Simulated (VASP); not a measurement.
These are PBE GGA, VASP's PBE PAW potentials (set 64) (plane waves; VASP) values and carry that method's errors.

VASP input:

**INCAR**
```
! general
SYSTEM  = Hg
PREC    = Normal
ENCUT   = 400   ! plane-wave cut-off (eV)
LREAL   = .False.
LASPH   = .True.   ! aspherical one-centre terms

! electronic loop
EDIFF   = 1E-5   ! SCF stop (eV)
NELM    = 100   ! most electronic steps
NELMIN  = 4
ALGO    = Fast   ! Davidson, then RMM-DIIS
LMAXMIX = 6

! smearing
ISMEAR  = 0   ! Gaussian
SIGMA   = 0.05   ! width (eV)

! functional
GGA     = PE

! ions
IBRION  = 2   ! conjugate gradients
NSW     = 20   ! most ionic steps
ISIF    = 2   ! forces and stress, cell fixed
EDIFFG  = -0.03

! output
LWAVE   = .False.
LCHARG  = .False.
```

POSCAR:
```
Hg
1.0
  2.5486104944  -1.8820066055  -0.0460152723
  2.5486104944   1.8820066055  -0.0460152723
  1.2125366021   0.0000000000   2.9273256145
Hg
1
Cart
  0.0000000000   0.0000000000   0.0000000000
```

### KPOINTS
```
Automatic mesh
0
Gamma
 12 12 12
```

POTCAR, in this order: Hg (PBE.64 set). Program: vasp_std.

### Question
What will the output report for the number of irreducible k-points (NKPTS), largest plane-wave count, number of space-group operations, FFT grid (NGX, NGY, NGZ)?

### Answer

* **number of irreducible k-points (NKPTS)**: 189
* **largest plane-wave count**: 530
* **number of space-group operations**: 12
* **FFT grid (NGX, NGY, NGZ)**: 16 × 16 × 16

The compound is Hg in the a10 structure. It was relaxed first, which changed the volume by +23 %.
